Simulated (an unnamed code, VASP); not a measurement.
# Ir (Ir(111)) in two plane-wave programs

Wanted: the spread between two codes on one cell, functional and k mesh.

Program: the unnamed code. Level of theory: plane waves, with VASP 6.6.1 beside it; band structure at LDA. Results are calculated unless marked as measured.

## Step 1: The starting structure

The cell holds 7 atoms: 7 Ir. Cell: a = 2.715 Å, b = 2.715 Å, c = 31.302 Å, α = 90.0°, β = 90.0°, γ = 60.0°. Vacuum lies along c.

As a file:

```
Ir
1.0
     2.71529    0.00000    0.00000
     1.35765    2.35151    0.00000
     0.00000    0.00000   31.30215
Ir
7
Direct
  0.00000 0.00000 0.28752
  0.33333 0.33333 0.35835
  0.66667 0.66667 0.42917
  0.00000 0.00000 0.50000
  0.33333 0.33333 0.57083
  0.66667 0.66667 0.64165
  0.00000 0.00000 0.71248
```

## Step 2: VASP: band structure, LDA

A single point gives forces, pressure and levels at one fixed geometry, so differences don't come from the geometry; what else differs is listed under the comparison.

Lines of VASP's logs that name or quote its potential files are left out.

Input file INCAR:

```
SYSTEM = Ir
PREC = Normal
ENCUT = 300
EDIFF = 1E-06
NELM = 120
ISMEAR = -1
SIGMA = 0.1
LREAL = .FALSE.
ALGO = Fast
GGA = CA
NBANDS = 50
LASPH = .TRUE.
LORBIT = 11
LWAVE = .FALSE.
LCHARG = .TRUE.
IDIPOL = 3
LDIPOL = .TRUE.
DIPOL = 0.5 0.5 0.5
LVHAR = .TRUE.
LVACPOTAV = .TRUE.
LELF = .TRUE.
NEDOS = 1500
```

Input file POSCAR:

```
Ir
1.0
    2.7152900398      0.0000000000      0.0000000000
    1.3576450199      2.3515101531      0.0000000000
    0.0000000000      0.0000000000     31.3021502021
Ir
7
Direct
    0.0000000000      0.0000000000      0.2875201845
    0.3333333333      0.3333333333      0.3583467896
    0.6666666667      0.6666666667      0.4291733948
    0.0000000000      0.0000000000      0.5000000000
    0.3333333333      0.3333333333      0.5708266052
    0.6666666667      0.6666666667      0.6416532104
    0.0000000000      0.0000000000      0.7124798155
```

Input file KPOINTS:

```
Automatic mesh
0
Gamma
18 18 1
0 0 0
```

Input file KPOINTS_OPT:

```
Line mode
14
Line-mode
Reciprocal
  0.00000000   0.00000000   0.00000000 GAMMA
  0.00000000  -0.50000000   0.00000000 M

  0.00000000  -0.50000000   0.00000000 M
  0.33333333  -0.33333333   0.00000000 K

  0.33333333  -0.33333333   0.00000000 K
  0.00000000   0.00000000   0.00000000 GAMMA
```

PAW data sets: Ir (LDA family, release 64).

The run is started by

```sh
$ mpirun -np 2 vasp_std
```

Numbers of over 12 decimals in the logs are rounded to 6 here.

What it wrote:

```text
[banner, memory and clock lines left out]
running    2 mpi-ranks, on    1 nodes
 distrk:  each k-point on    2 cores,    1 groups
 distr:  one band on    1 cores,    2 groups

 POSCAR found type information on POSCAR Ir
 POSCAR found :  1 types and       7 ions
 LDA part: xc-table for (Slater(with rela. corr.)+CA(PZ))
 , standard interpolation
 POSCAR, INCAR and KPOINTS ok, starting setup
 FFT: planning ... GRIDC
 FFT: planning ... GRID_SOFT
 FFT: planning ... GRID
 WAVECAR not read
 entering main loop
       N       E                     dE             d eps       ncg     rms          rms(c)
DAV:   1     0.480501639941E+03    0.48050E+03   -0.19525E+04  3756   0.740E+02
DAV:   2    -0.486367490648E+02   -0.52914E+03   -0.47621E+03  3842   0.319E+02
DAV:   3    -0.739467675609E+02   -0.25310E+02   -0.24086E+02  4282   0.738E+01
DAV:   4    -0.744600253914E+02   -0.51326E+00   -0.51030E+00  4398   0.108E+01
DAV:   5    -0.744732856064E+02   -0.13260E-01   -0.13253E-01  4334   0.154E+00    0.383E+01
RMM:   6    -0.731308492578E+02    0.13424E+01   -0.56962E+00  4068   0.152E+01    0.243E+01
RMM:   7    -0.188410253978E+03   -0.11528E+03   -0.54649E+01  6299   0.250E+01    0.103E+02
RMM:   8    -0.107978334326E+03    0.80432E+02   -0.63189E+00  4590   0.893E+00    0.620E+01
RMM:   9    -0.122393163025E+03   -0.14415E+02   -0.48811E+00  4459   0.127E+01    0.538E+01
RMM:  10    -0.781915373894E+02    0.44202E+02   -0.76331E+00  4900   0.113E+01    0.170E+01
RMM:  11    -0.702151554672E+02    0.79764E+01   -0.39251E+00  4572   0.815E+00    0.657E+00
RMM:  12    -0.701895188500E+02    0.25637E-01   -0.55847E-01  4209   0.396E+00    0.483E+00
RMM:  13    -0.702022237396E+02   -0.12705E-01   -0.15832E-01  4455   0.163E+00    0.428E+00
RMM:  14    -0.700902559618E+02    0.11197E+00   -0.66683E-02  4290   0.111E+00    0.253E+00
[...]
RMM:  28    -0.700700604592E+02    0.16157E-03   -0.12770E-05  4073   0.805E-03    0.389E-02
RMM:  29    -0.700699245988E+02    0.13586E-03   -0.17918E-05  4364   0.108E-02    0.280E-02
RMM:  30    -0.700699097219E+02    0.14877E-04   -0.74696E-05  5318   0.201E-02    0.117E-02
RMM:  31    -0.700699784853E+02   -0.68763E-04   -0.89392E-06  4222   0.852E-03    0.830E-03
RMM:  32    -0.700700279249E+02   -0.49440E-04   -0.26867E-06  3548   0.513E-03    0.341E-03
RMM:  33    -0.700700477901E+02   -0.19865E-04   -0.86288E-07  2944   0.313E-03    0.231E-03
RMM:  34    -0.700700673862E+02   -0.19596E-04   -0.13800E-06  3195   0.308E-03    0.986E-04
RMM:  35    -0.700700679004E+02   -0.51418E-06   -0.13594E-07  2343   0.177E-03
|                                                                             |
|           W    W    AA    RRRRR   N    N  II  N    N   GGGG   !!!           |
|           W    W   A  A   R    R  NN   N  II  NN   N  G    G  !!!           |
|           W    W  A    A  R    R  N N  N  II  N N  N  G       !!!           |
|           W WW W  AAAAAA  RRRRR   N  N N  II  N  N N  G  GGG   !            |
|           WW  WW  A    A  R   R   N   NN  II  N   NN  G    G                |
|           W    W  A    A  R    R  N    N  II  N    N   GGGG   !!!           |
|                                                                             |
|     Did not find any points to average over, which means that no vacuum     |
|     field-free region was found. Please increase the size of  your cell     |
|     in the dimension of the dipole correction to obtain accurate            |
|     workfunction values.                                                    |
|                                                                             |

   1 F= -.70070068E+02 E0= -.69947660E+02  d E =-.244817E+00
 Start KPOINTS_OPT (optional k-point list driver)
k-point batch [1-37\42]
       N       E                     dE             ncg
DAV:   1     0.162982465226E+05   -0.41927E+05     3756
DAV:   2    -0.304801480965E+04   -0.19346E+05     3914
DAV:   3    -0.393483940225E+04   -0.88682E+03     4310
DAV:   4    -0.395287181970E+04   -0.18032E+02     4310
DAV:   5    -0.395340494481E+04   -0.53313E+00     4240
DAV:   6    -0.395342876700E+04   -0.23822E-01     4534
DAV:   7    -0.395342981457E+04   -0.10476E-02     4268
DAV:   8    -0.395342986899E+04   -0.54420E-04     4070
DAV:   9    -0.395342987126E+04   -0.22682E-05     2682
DAV:  10    -0.395342987160E+04   -0.34819E-06     2250
k-point batch [38-42\42]
       N       E                     dE             ncg
DAV:   1     0.602022617980E+05    0.14119E+04      540
DAV:   2     0.575544979759E+05   -0.26478E+04      508
DAV:   3     0.574479455760E+05   -0.10655E+03      582
DAV:   4     0.574460889458E+05   -0.18566E+01      558
DAV:   5     0.574460482145E+05   -0.40731E-01      542
DAV:   6     0.574460464109E+05   -0.18036E-02      620
DAV:   7     0.574460463560E+05   -0.54853E-04      534
DAV:   8     0.574460463533E+05   -0.26969E-05      460
DAV:   9     0.574460463532E+05   -0.12462E-06      284
```

Parts of OUTCAR (step 2):

```text
ion  position               nearest neighbor table
   1  0.000  0.000  0.288-   2 2.72   2 2.72   2 2.72
   2  0.333  0.333  0.358-   1 2.72   1 2.72   1 2.72   3 2.72   3 2.72   3 2.72
   3  0.667  0.667  0.429-   2 2.72   4 2.72   2 2.72   4 2.72   4 2.72   2 2.72
   4  0.000  0.000  0.500-   3 2.72   5 2.72   3 2.72   5 2.72   3 2.72   5 2.72
   5  0.333  0.333  0.571-   6 2.72   4 2.72   6 2.72   4 2.72   4 2.72   6 2.72
   6  0.667  0.667  0.642-   7 2.72   7 2.72   7 2.72   5 2.72   5 2.72   5 2.72
   7  0.000  0.000  0.712-   6 2.72   6 2.72   6 2.72

  LATTYP: Found a hexagonal cell.
 ALAT       =     2.7152900398
 C/A-ratio  =    11.5281055590

 Subroutine GETGRP returns: Found 12 space group operations
 (whereof 12 operations were pure point group operations)

The static configuration has the point symmetry D_3d.

 Found     37 irreducible k-points:

   k-points           NKPTS =     37   k-points in BZ     NKDIM =     37   number of bands    NBANDS=     50

   dimension x,y,z NGX =    12 NGY =   12 NGZ =  140
   dimension x,y,z NGXF=    24 NGYF=   24 NGZF=  280

   ENCUT  =  300.0 eV  22.05 Ry    4.70 a.u.   3.83  3.83 44.21*2*pi/ulx,y,z

   NELECT =      63.0000    total number of electrons

 k-points in reciprocal lattice and weights: Automatic mesh
   0.00000000  0.00000000  0.00000000       0.003
   0.05555556  0.00000000  0.00000000       0.019
   0.11111111  0.00000000  0.00000000       0.019
   0.16666667  0.00000000  0.00000000       0.019
   0.22222222  0.00000000  0.00000000       0.019
   0.27777778  0.00000000  0.00000000       0.019
   0.33333333  0.00000000  0.00000000       0.019
   0.38888889  0.00000000  0.00000000       0.019
   0.44444444  0.00000000  0.00000000       0.019
[...]
-0.38888889  0.27777778  0.00000000       0.037
  -0.33333333  0.33333333  0.00000000       0.006

 dipolmoment           0.000000      0.000000     -0.000000 electrons x Angstroem

 average (electrostatic) potential at core
       1 -56.4925       2 -57.0476       3 -57.0246       4 -57.0023       5 -57.0246
       6 -57.0476       7 -56.4925

 E-fermi :   2.1190

 k-point     1 :       0.0000    0.0000    0.0000
  band No.  band energies     occupation
    ...
     35       1.5072      1.99560
     36       1.8619      1.85787
     37       2.1240      0.97474
     38       2.1240      0.97474
     39       2.1427      0.88208
     40       2.6601      0.00889
     41       2.6601      0.00889
     42       2.9512      0.00049
     43       2.9512      0.00049
     44       7.6833      0.00000
    ...

 k-point     2 :       0.0556    0.0000    0.0000
  band No.  band energies     occupation
    ...
     34       1.3797      1.99877
     35       1.5005      1.99589
     36       1.5227      1.99487
     37       1.7684      1.94168
     38       2.1305      0.94234
     39       2.4927      0.04651
     40       2.6673      0.00828
     41       2.9625      0.00043
     42       3.2408      0.00003
     43       3.6650      0.00000
    ...

 k-point     3 :       0.1111    0.0000    0.0000
  band No.  band energies     occupation
    ...
     34       1.1942      1.99981
     35       1.3920      1.99861
     36       1.5578      1.99271
     37       2.1455      0.86792
     38       2.1609      0.79357
     39       2.6862      0.00686
     40       2.9930      0.00032
     41       3.1503      0.00007
     42       4.1371      0.00000
     43       4.7557      0.00000
    ...

  Total       -9.2381405     -9.2381405     -6.6211917      0.0000000     -0.0000000      0.0000000
  in kB      -74.0555977    -74.0555977    -53.0773818      0.0000000     -0.0000000      0.0000000
  external PRESSURE =     -67.0628590 kB  Pullay stress =       0.0000000 kB

  energy-cutoff  :      300.00
  volume of cell :      199.87
      direct lattice vectors                 reciprocal lattice vectors
     2.715290040  0.000000000  0.000000000     0.368284782 -0.212629318  0.000000000
     1.357645020  2.351510153  0.000000000     0.000000000  0.425258636  0.000000000
     0.000000000  0.000000000 31.302150202     0.000000000  0.000000000  0.031946687

 POSITION                                       TOTAL-FORCE (eV/Angst)
 -----------------------------------------------------------------------------------
      0.00000      0.00000      9.00000         0.000000      0.000000      0.760168
      1.35765      0.78384     11.21703        -0.000000     -0.000000     -0.341164
      2.71529      1.56767     13.43405        -0.000000     -0.000000     -0.225885
      0.00000      0.00000     15.65108         0.000000     -0.000000      0.000000
      1.35765      0.78384     17.86810         0.000000     -0.000000      0.225885
      2.71529      1.56767     20.08513         0.000000      0.000000      0.341164
      0.00000      0.00000     22.30215        -0.000000     -0.000000     -0.760168
 -----------------------------------------------------------------------------------
    total drift:                                0.000000      0.000000      0.000000

  FREE ENERGIE OF THE ION-ELECTRON SYSTEM (eV)
  ---------------------------------------------------
  free  energy   TOTEN  =       -70.0700679004 eV

  energy  without entropy=      -69.8252513392  energy(sigma->0) =      -69.94765962

 vacuum level on the upper side and lower side of the slab         7.982         7.982

 total charge
# of ion       s       p       d       tot
------------------------------------------
    1        0.668   0.574   6.906   8.148
    2        0.669   0.725   6.978   8.372
    3        0.677   0.736   6.989   8.402
    4        0.677   0.736   6.996   8.408
    5        0.677   0.736   6.989   8.402
    6        0.669   0.725   6.978   8.372
    7        0.668   0.574   6.906   8.148
--------------------------------------------------
tot          4.704   4.807  48.740  58.252

[... 3 further parts left out ...]
```

[end of part 1 of 2]

[Lines on the potential files, build, host, timing and source positions are cut from VASP's logs without a mark.]

[Logs are printed without paths, hosts, clocks, repeated set-up lines and the standing remarks that a program may print on its own settings, such as how far it seeks lower states.]

[Hosts, paths, dates, database ids (printed as entryN), source tags and the programs' standing remarks are cut or masked in the printed files.]
